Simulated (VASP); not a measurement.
Consider the following.

```xyz
2
Lattice="0.0000 3.0829 3.0829 3.0829 0.0000 3.0829 3.0829 3.0829 0.0000" Properties=species:S:1:pos:R:3 pbc="T T T"
Sr     0.0000     0.0000     0.0000
Te     3.0829     3.0829     3.0829
```

These are LDA (Ceperley-Alder, Perdew-Zunger), VASP's LDA PAW potentials (set 64) (plane waves; VASP 6.6.1) values and carry that method's errors. Settings: 500 eV cut-off, 8×8×8 Γ-centred mesh, Gaussian smearing of 0.050 eV, potentials Sr_sv Te.

Energy and stress use the plane-wave basis of the starting cell.

### Question
The ions, cell shape and volume at an external pressure of 20.0 GPa are relaxed. Give the cell that the relaxation ends in.

### Answer

```xyz
2
Lattice="0.0000 2.9753 2.9753 2.9753 0.0000 2.9753 2.9753 2.9753 0.0000" Properties=species:S:1:pos:R:3 pbc="T T T"
Sr     0.0000     2.9753     2.9753
Te     2.9753     2.9753     2.9753
```
Space group Fm-3m (225), at a tolerance of 0.03 Å.

### Question
How do energy and volume change from the first to the last step?

### Answer
The energy (σ→0) changes by +268.5 meV/atom and the volume by -10.1 %, in 4 ionic steps.

| step | E(σ→0) (eV) | max force (eV/Å) | pressure (GPa) | volume (Å³) |
|---|---|---|---|---|
| 1 | -8.9613 | 0.000 | 9.91 | 58.60 |
| 2 | -6.7956 | 0.000 | 45.44 | 44.31 |
| 3 | -8.4530 | 0.000 | 19.44 | 52.91 |
| 4 | -8.4243 | 0.000 | 19.93 | 52.68 |

The compound is SrTe in the rock salt structure. This run relaxes it under an external pressure of 20 GPa. Symmetry was kept, so distortions that lower it aren't found. Real SrTe goes over to the CsCl structure below this pressure, so the rock salt cell here is a metastable phase.
